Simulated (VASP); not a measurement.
## A slab model of MgSe (001), 3 units

Wanted: how MgSe (001), 3 units relaxes, and what it costs to take an electron out.

Program: VASP 6.6.1. Level of theory: PBE; plane waves and PAW (Mg, Se). Results are calculated unless marked as measured.

## Step 1: Starting point

The cell holds 6 atoms: 3 Mg and 3 Se. Cell: a = 3.861 Å, b = 3.861 Å, c = 23.460 Å, α = 90.0°, β = 90.0°, γ = 90.0°. It derives from MgSe (rocksalt MgSe). Vacuum lies along c.

Structure file:

```cif
data_structure
_symmetry_space_group_name_H-M 'P 1'
_symmetry_Int_Tables_number 1
_cell_length_a 3.8608
_cell_length_b 3.8608
_cell_length_c 23.4600
_cell_angle_alpha 90.000
_cell_angle_beta 90.000
_cell_angle_gamma 90.000
_cell_volume 349.69
loop_
_atom_site_label
_atom_site_type_symbol
_atom_site_fract_x
_atom_site_fract_y
_atom_site_fract_z
_atom_site_occupancy
Mg1 Mg 0.50000 0.50000 0.38363 1
Mg2 Mg 0.00000 0.00000 0.50000 1
Mg3 Mg 0.50000 0.50000 0.61637 1
Se4 Se 0.00000 0.00000 0.38363 1
Se5 Se 0.50000 0.50000 0.50000 1
Se6 Se 0.00000 0.00000 0.61637 1
```

## Step 2: Relaxing the slab

All atoms relax at the fixed cell.

Contents of INCAR:

```
SYSTEM = MgSe
PREC = Normal
ENCUT = 300
EDIFF = 1E-05
NELM = 120
ISMEAR = 0
SIGMA = 0.05
LREAL = .FALSE.
ALGO = Fast
GGA = PE
NBANDS = 18
LORBIT = 11
LWAVE = .FALSE.
LCHARG = .FALSE.
KPAR = 2
IBRION = 2
NSW = 40
ISIF = 2
EDIFFG = -0.03
POTIM = 0.4
MAXMIX = 40
IDIPOL = 3
LDIPOL = .TRUE.
DIPOL = 0.5 0.5 0.5
```

Contents of POSCAR:

```
MgSe
1.0
    3.8608030300      0.0000000000      0.0000000000
    0.0000000000      3.8608030300      0.0000000000
    0.0000000000      0.0000000000     23.4600000000
Mg Se
3 3
Direct
    0.5000000000      0.5000000000      0.3836317136
    0.0000000000      0.0000000000      0.5000000000
    0.5000000000      0.5000000000      0.6163682864
    0.0000000000      0.0000000000      0.3836317136
    0.5000000000      0.5000000000      0.5000000000
    0.0000000000      0.0000000000      0.6163682864
```

Contents of KPOINTS:

```
Automatic mesh
0
Gamma
8 8 1
0 0 0
```

Potentials, in the order of the species: Mg and Se (PBE family, release 64).

On the command line:

```sh
$ mpirun -np 2 vasp_std
```

The log of the run:

```text
[banner, memory and clock lines left out]
running    2 mpi-ranks, on    1 nodes
 distrk:  each k-point on    1 cores,    2 groups
 distr:  one band on    1 cores,    1 groups

 POSCAR found type information on POSCAR MgSe
 POSCAR found :  2 types and       6 ions
 LDA part: xc-table for (Slater+PW92), standard interpolation
 POSCAR, INCAR and KPOINTS ok, starting setup
 FFT: planning ... GRIDC
 FFT: planning ... GRID_SOFT
 FFT: planning ... GRID
 WAVECAR not read
 entering main loop
       N       E                     dE             d eps       ncg     rms          rms(c)
DAV:   1     0.123024425787E+03    0.12302E+03   -0.58303E+03   540   0.614E+02
DAV:   2    -0.458811064317E+01   -0.12761E+03   -0.12459E+03   774   0.141E+02
DAV:   3    -0.225918223160E+02   -0.18004E+02   -0.17943E+02   596   0.603E+01
DAV:   4    -0.231299653014E+02   -0.53814E+00   -0.53768E+00   754   0.131E+01
DAV:   5    -0.231386940921E+02   -0.87288E-02   -0.87275E-02   692   0.143E+00    0.534E+00
RMM:   6    -0.219738425300E+02    0.11649E+01   -0.15251E+00   540   0.471E+00    0.323E+00
RMM:   7    -0.217571527007E+02    0.21669E+00   -0.16137E+00   540   0.469E+00    0.156E+00
RMM:   8    -0.217602988690E+02   -0.31462E-02   -0.23641E-01   540   0.211E+00    0.573E-01
RMM:   9    -0.217450732888E+02    0.15226E-01   -0.36380E-02   540   0.852E-01    0.148E-01
RMM:  10    -0.217470798250E+02   -0.20065E-02   -0.17844E-02   540   0.493E-01    0.209E-01
RMM:  11    -0.217461739522E+02    0.90587E-03   -0.19349E-03   540   0.212E-01    0.591E-02
RMM:  12    -0.217466726911E+02   -0.49874E-03   -0.16382E-03   540   0.168E-01    0.284E-02
RMM:  13    -0.217469400879E+02   -0.26740E-03   -0.23572E-04   544   0.682E-02    0.241E-02
RMM:  14    -0.217473692380E+02   -0.42915E-03   -0.93343E-05   475   0.399E-02    0.127E-02
RMM:  15    -0.217474553343E+02   -0.86096E-04   -0.39646E-05   418   0.223E-02    0.267E-03
RMM:  16    -0.217475419030E+02   -0.86569E-04   -0.10479E-05   373   0.129E-02    0.271E-03
RMM:  17    -0.217475599000E+02   -0.17997E-04   -0.40658E-06   300   0.707E-03    0.254E-03
RMM:  18    -0.217475671535E+02   -0.72535E-05   -0.98166E-07   229   0.457E-03
   1 F= -.21747567E+02 E0= -.21747567E+02  d E =-.217476E+02
 curvature:   0.00 expect dE= 0.000E+00 dE for cont linesearch  0.000E+00
 trial: gam= 0.00000 g(F)=  0.477E-01 g(S)=  0.000E+00 ort = 0.000E+00 (trialstep = 0.100E+01)
 search vector abs. value=  0.477E-01
 bond charge predicted
       N       E                     dE             d eps       ncg     rms          rms(c)
DAV:   1    -0.217875668181E+02   -0.40007E-01   -0.89838E-01   608   0.469E+00    0.275E-01
RMM:   2    -0.217895628549E+02   -0.19960E-02   -0.40683E-02   540   0.102E+00    0.119E-01
RMM:   3    -0.217900152194E+02   -0.45236E-03   -0.55652E-03   541   0.403E-01    0.105E-01
RMM:   4    -0.217903237014E+02   -0.30848E-03   -0.19016E-03   540   0.205E-01    0.368E-02
RMM:   5    -0.217904114490E+02   -0.87748E-04   -0.57637E-04   536   0.106E-01    0.250E-02
RMM:   6    -0.217904137979E+02   -0.23489E-05   -0.15819E-04   537   0.579E-02    0.115E-02
RMM:   7    -0.217904204456E+02   -0.66477E-05   -0.56132E-05   471   0.324E-02
   2 F= -.21790420E+02 E0= -.21790420E+02  d E =-.428533E-01
[...]
3 F= -.21861028E+02 E0= -.21861028E+02  d E =-.113461E+00
 curvature:  -2.32 expect dE=-0.394E-02 dE for cont linesearch -0.394E-02
 ZBRENT: extrapolating
 opt :   4.9334  next Energy=   -21.865230 (dE=-0.118E+00)
 bond charge predicted
       N       E                     dE             d eps       ncg     rms          rms(c)
DAV:   1    -0.218630034137E+02   -0.19743E-02   -0.78293E-01   590   0.433E+00    0.303E-01
RMM:   2    -0.218647169714E+02   -0.17136E-02   -0.32468E-02   540   0.899E-01    0.258E-01
RMM:   3    -0.218650760492E+02   -0.35908E-03   -0.47374E-03   543   0.358E-01    0.873E-02
RMM:   4    -0.218651312357E+02   -0.55187E-04   -0.10585E-03   549   0.168E-01    0.516E-02
RMM:   5    -0.218651413202E+02   -0.10084E-04   -0.36233E-04   534   0.938E-02    0.225E-02
RMM:   6    -0.218651441847E+02   -0.28645E-05   -0.38835E-05   450   0.391E-02
   4 F= -.21865144E+02 E0= -.21865144E+02  d E =-.117577E+00
 curvature:  -2.47 expect dE=-0.598E-04 dE for cont linesearch -0.184E-05
 trial: gam= 0.00446 g(F)=  0.242E-04 g(S)=  0.000E+00 ort =-0.189E-03 (trialstep = 0.179E+01)
 search vector abs. value=  0.234E-04
 reached required accuracy - stopping structural energy minimisation
```

Run time: 15 s. Hardware: 2 MPI ranks of Intel Xeon 6975P-C (Granite Rapids), shared host; peak memory 0.36 GiB; 28 s of CPU time.

The logs omit lines about the potential files and the build; timing stands in the text.

Parts of OUTCAR (step 2):

```text
ion  position               nearest neighbor table
   1  0.500  0.500  0.384-   5 2.73   4 2.73   4 2.73   4 2.73   4 2.73
   2  0.000  0.000  0.500-   4 2.73   6 2.73   5 2.73   5 2.73   5 2.73   5 2.73
   3  0.500  0.500  0.616-   5 2.73   6 2.73   6 2.73   6 2.73   6 2.73
   4  0.000  0.000  0.384-   2 2.73   1 2.73   1 2.73   1 2.73   1 2.73
   5  0.500  0.500  0.500-   1 2.73   3 2.73   2 2.73   2 2.73   2 2.73   2 2.73
   6  0.000  0.000  0.616-   2 2.73   3 2.73   3 2.73   3 2.73   3 2.73

  LATTYP: Found a simple tetragonal cell.
 ALAT       =     3.8608030300
 C/A-ratio  =     6.0764560683

 Subroutine GETGRP returns: Found 16 space group operations
 (whereof 16 operations were pure point group operations)

The static configuration has the point symmetry D_4h.

 Found     15 irreducible k-points:

   k-points           NKPTS =     15   k-points in BZ     NKDIM =     15   number of bands    NBANDS=     18

   dimension x,y,z NGX =    16 NGY =   16 NGZ =  100
   dimension x,y,z NGXF=    32 NGYF=   32 NGZF=  200

   ENCUT  =  300.0 eV  22.05 Ry    4.70 a.u.   5.45  5.45 33.13*2*pi/ulx,y,z

   NELECT =      24.0000    total number of electrons

 k-points in reciprocal lattice and weights: Automatic mesh
   0.00000000  0.00000000  0.00000000       0.016
   0.12500000  0.00000000  0.00000000       0.062
   0.25000000  0.00000000  0.00000000       0.062
   0.37500000  0.00000000  0.00000000       0.062
   0.50000000  0.00000000  0.00000000       0.031
   0.12500000  0.12500000  0.00000000       0.062
   0.25000000  0.12500000  0.00000000       0.125
   0.37500000  0.12500000  0.00000000       0.125
   0.50000000  0.12500000  0.00000000       0.062
[...]
0.50000000  0.37500000  0.00000000       0.062
   0.50000000  0.50000000  0.00000000       0.016

 dipolmoment           0.000000      0.000000     -0.000000 electrons x Angstroem

 average (electrostatic) potential at core
       1 -43.7220       2 -43.4772       3 -43.7220       4 -58.9775       5 -59.3288
       6 -58.9775

 E-fermi :  -2.1829

 k-point     1 :       0.0000    0.0000    0.0000
  band No.  band energies     occupation
    ...
      8      -3.0397      2.00000
      9      -2.9540      2.00000
     10      -2.9540      2.00000
     11      -2.5090      2.00000
     12      -2.5090      2.00000
     13      -0.2211      0.00000
     14       0.4916      0.00000
     15       0.8235      0.00000
     16       2.0725      0.00000
     17       2.4165      0.00000
    ...

 k-point     2 :       0.1250    0.0000    0.0000
  band No.  band energies     occupation
    ...
      8      -3.6687      2.00000
      9      -3.1469      2.00000
     10      -2.8951      2.00000
     11      -2.6754      2.00000
     12      -2.4876      2.00000
     13       0.4298      0.00000
     14       0.9283      0.00000
     15       1.0609      0.00000
     16       2.5842      0.00000
     17       2.6557      0.00000
    ...

 k-point     3 :       0.2500    0.0000    0.0000
  band No.  band energies     occupation
    ...
      8      -3.4541      2.00000
      9      -3.2242      2.00000
     10      -2.7748      2.00000
     11      -2.7433      2.00000
     12      -2.4526      2.00000
     13       1.2457      0.00000
     14       1.2758      0.00000
     15       1.7100      0.00000
     16       2.7491      0.00000
     17       3.0102      0.00000
    ...

  Total       -1.5685919     -1.5685919      0.1195554      0.0000000      0.0000000      0.0000000
  in kB       -7.1868279     -7.1868279      0.5477680      0.0000000      0.0000000      0.0000000
  external PRESSURE =      -4.6086293 kB  Pullay stress =       0.0000000 kB

  energy-cutoff  :      300.00
  volume of cell :      349.69
      direct lattice vectors                 reciprocal lattice vectors
     3.860803030  0.000000000  0.000000000     0.259013473  0.000000000  0.000000000
     0.000000000  3.860803030  0.000000000     0.000000000  0.259013473  0.000000000
     0.000000000  0.000000000 23.460000000     0.000000000  0.000000000  0.042625746

 POSITION                                       TOTAL-FORCE (eV/Angst)
 -----------------------------------------------------------------------------------
      1.93040      1.93040      9.10042         0.000000     -0.000000     -0.015004
      0.00000      3.86080     11.73000         0.000000      0.000000     -0.000000
      1.93040      1.93040     14.35958        -0.000000      0.000000      0.015004
      0.00000      3.86080      8.88904         0.000000     -0.000000     -0.009388
      1.93040      1.93040     11.73000         0.000000      0.000000     -0.000000
      0.00000      3.86080     14.57096         0.000000      0.000000      0.009388
 -----------------------------------------------------------------------------------
    total drift:                                0.000000      0.000000      0.000000

  FREE ENERGIE OF THE ION-ELECTRON SYSTEM (eV)
  ---------------------------------------------------
  free  energy   TOTEN  =       -21.8651441847 eV

  energy  without entropy=      -21.8651441847  energy(sigma->0) =      -21.86514418

 reached required accuracy - stopping structural energy minimisation

 vacuum level on the upper side and lower side of the slab         2.870         2.870

 total charge
# of ion       s       p       d       tot
------------------------------------------
    1        0.145   0.112   0.029   0.286
    2        0.142   0.118   0.031   0.291
    3        0.145   0.112   0.029   0.286
    4        1.437   2.448   0.008   3.894
    5        1.434   2.517   0.013   3.964
    6        1.437   2.448   0.008   3.894
--------------------------------------------------
tot          4.739   7.755   0.120  12.614

[... 3 further parts left out ...]
```

CONTCAR:

```
MgSe
   1.00000000000000
     3.8608030300000000    0.0000000000000000    0.0000000000000000
     0.0000000000000000    3.8608030300000000    0.0000000000000000
     0.0000000000000000    0.0000000000000000   23.4600000000000009
  Mg              Se
     3     3
Direct
     0.5000000000000000    0.5000000000000000    0.3879121663410162
     0.0000000000000000    1.0000000000000000    0.5000000000000000
     0.5000000000000000    0.5000000000000000    0.6120878336589838
     0.0000000000000000    1.0000000000000000    0.3789018208172652
     0.5000000000000000    0.5000000000000000    0.5000000000000000
     0.0000000000000000    1.0000000000000000    0.6210981791827348
```

The gap is read on the k-mesh alone, so it is an upper bound where the band edges lie off the mesh. The run keeps the 16 symmetry operations of its start, so it cannot find a distortion of lower symmetry.

Relaxation path:

| step | energy less that of the first step (eV) | largest force (eV/Å) |
| --- | --- | --- |
| 1 | 0.0000 | 0.5828 |
| 2 | -0.0429 | 0.4567 |
| 3 | -0.1135 | 0.1110 |
| 4 | -0.1176 | 0.0150 |

The atoms that moved most (Å):

| atom | dx | dy | dz | length |
| --- | --- | --- | --- | --- |
| Se6 | 0.000 | 0.000 | 0.111 | 0.111 |
| Se4 | 0.000 | 0.000 | -0.111 | 0.111 |
| Mg1 | 0.000 | 0.000 | 0.100 | 0.100 |
| Mg3 | 0.000 | 0.000 | -0.100 | 0.100 |

Final coordinates:

```xyz
6
Lattice="3.8608 0.0000 0.0000 0.0000 3.8608 0.0000 0.0000 0.0000 23.4600" Properties=species:S:1:pos:R:3
Mg    1.9304    1.9304    9.1004
Mg    0.0000    0.0000   11.7300
Mg    1.9304    1.9304   14.3596
Se    0.0000    0.0000    8.8890
Se    1.9304    1.9304   11.7300
Se    0.0000    0.0000   14.5710
```

This step gave:

```
electronic cycles              : 38
electrons                      : 24
free energy (TOTEN)            : -21.87 eV
Fermi energy                   : -2.183 eV
metallic                       : no
dipole moment                  : 0, 0, 0 e·Å
gap on the k-mesh              : 1.853 eV
least direct gap on the k-mesh : 2.288 eV
```

The run ended after 4 ionic steps, 0.118 eV below its first step, once the forces on the free atoms met EDIFFG = -0.03.

[end of part 1 of 3]

[Lines on the potential files, build, host, timing and source positions are cut from VASP's logs without a mark.]

[Logs are printed without paths, hosts, clocks, repeated set-up lines and the standing remarks that a program may print on its own settings, such as how far it seeks lower states.]

[Hosts, paths, dates, database ids (printed as entryN), source tags and the programs' standing remarks are cut or masked in the printed files.]

[Runs that stopped without an error message from VASP are left out.]

[In band tables of VASP the shares of atoms and orbitals are scaled to a sum of 1 inside the atoms' spheres.]
